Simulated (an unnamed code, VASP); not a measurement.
**YMgF3 in VASP and in the unnamed code**

```
Y Mg F
1.0
     4.51334    0.00000    0.00000
     0.00000    4.51334    0.00000
     0.00000    0.00000    4.51334
Y Mg F
1 1 3
Direct
  0.50000 0.50000 0.50000
  0.00000 0.00000 0.00000
  0.50000 0.50000 0.00000
  0.50000 0.00000 0.50000
  0.00000 0.50000 0.50000
```

Change from the starting cell: species swapped into the RbBiO3 type (Pm-3m, No. 221).

Alike in both runs: functional PBE; k mesh 4 × 4 × 4; occupations gaussian, width 0.1 eV; no spin polarisation.

The unnamed code relaxed the structure, and its values are those at the end. VASP's run is a single point on that final structure, the one shown.

|  | VASP | unnamed code |
| --- | --- | --- |
| version | VASP 6.6.1 | unnamed code |
| potentials or method | VASP PAW PBE potentials, release 64 (Y_sv, Mg, F) | scalar-relativistic, plane waves, PAW |
| plane-wave cutoff (eV) | 520 | 420 |
| valence electrons in the cell | 34 | 42 |

|  | VASP | unnamed code | unnamed code less VASP |
| --- | --- | --- | --- |
| gap on the k mesh at the Fermi level (eV) | 0.82 | 0.83 | +0.014 |
| least direct gap on the mesh (eV) | 1.47 | 1.49 | +0.013 |
| pressure (GPa) | -0.1 | 0.1 | +0.17 |

The two sets of potentials don't hold the same shells in valence.

A k mesh can miss the band edges.

How long it took:

|  | VASP | unnamed code |
| --- | --- | --- |
| wall time | not given | 19 s |
| run on | 1 core | 1 thread |
| processor | Intel Xeon 6975P-C (Granite Rapids) | Arm Neoverse V1 |
| launch command | `mpirun -np 1 vasp_std > vasp.out` | `dft run input.yaml --threads 1 --pin off --max-ram 2048MiB --backend cpu --events-out ev --progress --plain --runs-dir out` |

Each time is that of a single run on a host shared with other jobs, which can slow it. The unnamed code's time covers its whole relaxation, of 11 steps. The unnamed code was a development build.
